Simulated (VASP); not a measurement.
Calculation: PBEsol GGA, VASP's PBE PAW potentials (set 64) (plane waves; VASP).

The input files of a VASP run:

File POSCAR:
```
Li2S
1.0
  0.0000000000   2.7695055077   2.7695055077
  2.7695055077   0.0000000000   2.7695055077
  2.7695055077   2.7695055077   0.0000000000
Li S
2 1
Cartesian
  1.3847527538   1.3847527538   1.3847527538
  4.1542582615   4.1542582615   4.1542582615
  0.0000000000   0.0000000000   0.0000000000
```

**KPOINTS**
```
Automatic mesh
0
Gamma
7 7 7
0 0 0
```

**INCAR**
```
SYSTEM  =  Li2S
PREC  =  Accurate; ENCUT  =  520; LREAL  =  .FALSE.
LASPH  =  .TRUE.
EDIFF  =  1E-7; NELM  =  100; ALGO  =  Normal
ISMEAR  =  0; SIGMA  =  0.05
GGA  =  PS
ISIF  =  2
LWAVE  =  .FALSE.; LCHARG  =  .FALSE.
```

POTCAR, in this order: Li_sv S (PBE.64 set). Program: vasp_std.

What VASP printed:

### OSZICAR
```
       N       E                     dE             d eps       ncg     rms          rms(c)
DAV:   1     0.398755022181E+02    0.39876E+02   -0.57005E+03   400   0.116E+03
DAV:   2    -0.687303410318E+01   -0.46749E+02   -0.44296E+02   500   0.203E+02
DAV:   3    -0.123805476109E+02   -0.55075E+01   -0.54897E+01   682   0.566E+01
DAV:   4    -0.126347788673E+02   -0.25423E+00   -0.25406E+00   610   0.130E+01
DAV:   5    -0.126387475731E+02   -0.39687E-02   -0.39680E-02   598   0.158E+00    0.375E+00
DAV:   6    -0.123689742305E+02    0.26977E+00   -0.55402E-01   414   0.341E+00    0.277E+00
DAV:   7    -0.123449754266E+02    0.23999E-01   -0.17942E-01   578   0.210E+00    0.158E+00
DAV:   8    -0.123489689091E+02   -0.39935E-02   -0.25142E-02   536   0.119E+00    0.491E-01
DAV:   9    -0.123484456330E+02    0.52328E-03   -0.19877E-03   526   0.249E-01    0.190E-01
DAV:  10    -0.123486862184E+02   -0.24059E-03   -0.45356E-04   442   0.157E-01    0.852E-02
DAV:  11    -0.123486847483E+02    0.14701E-05   -0.27234E-05   608   0.455E-02    0.249E-02
DAV:  12    -0.123486857496E+02   -0.10013E-05   -0.46927E-06   454   0.162E-02    0.137E-02
DAV:  13    -0.123486855963E+02    0.15326E-06   -0.48290E-07   538   0.689E-03    0.373E-03
DAV:  14    -0.123486855750E+02    0.21263E-07   -0.51406E-08   272   0.247E-03
   1 F= -.12348686E+02 E0= -.12348686E+02  d E =-.317722E-12
```

### OUTCAR
```
------------------------ aborting loop because EDIFF is reached ----------------------------------------
  FORCE on cell =-STRESS in cart. coord.  units (eV):
  Direction    XX          YY          ZZ          XY          YZ          ZX
  --------------------------------------------------------------------------------------
  Total        0.7891113      0.7891113      0.7891113     -0.0000000     -0.0000000      0.0000000
  in kB       29.7585776     29.7585776     29.7585776     -0.0000000     -0.0000000      0.0000000
  external PRESSURE =      29.7585776 kB  Pullay stress =       0.0000000 kB
  volume of cell :       42.49
      direct lattice vectors                 reciprocal lattice vectors
     0.000000000  2.769505508  2.769505508    -0.180537644  0.180537644  0.180537644
     2.769505508  0.000000000  2.769505508     0.180537644 -0.180537644  0.180537644
     2.769505508  2.769505508  0.000000000     0.180537644  0.180537644 -0.180537644
 POSITION                                       TOTAL-FORCE (eV/Angst)
 -----------------------------------------------------------------------------------
      1.38475      1.38475      1.38475         0.000000      0.000000      0.000000
      4.15426      4.15426      4.15426        -0.000000     -0.000000     -0.000000
      0.00000      0.00000      0.00000        -0.000000     -0.000000     -0.000000
 -----------------------------------------------------------------------------------
    total drift:                                0.000000     -0.000000      0.000000
  FREE ENERGIE OF THE ION-ELECTRON SYSTEM (eV)
  ---------------------------------------------------
  free  energy   TOTEN  =       -12.3486855750 eV

  energy  without entropy=      -12.3486855750  energy(sigma->0) =      -12.34868558
```
(Selected blocks of OUTCAR.)

The compound is Li2S in the antifluorite structure. This cell is one point of a volume scan, at 0.94 of the reference volume.
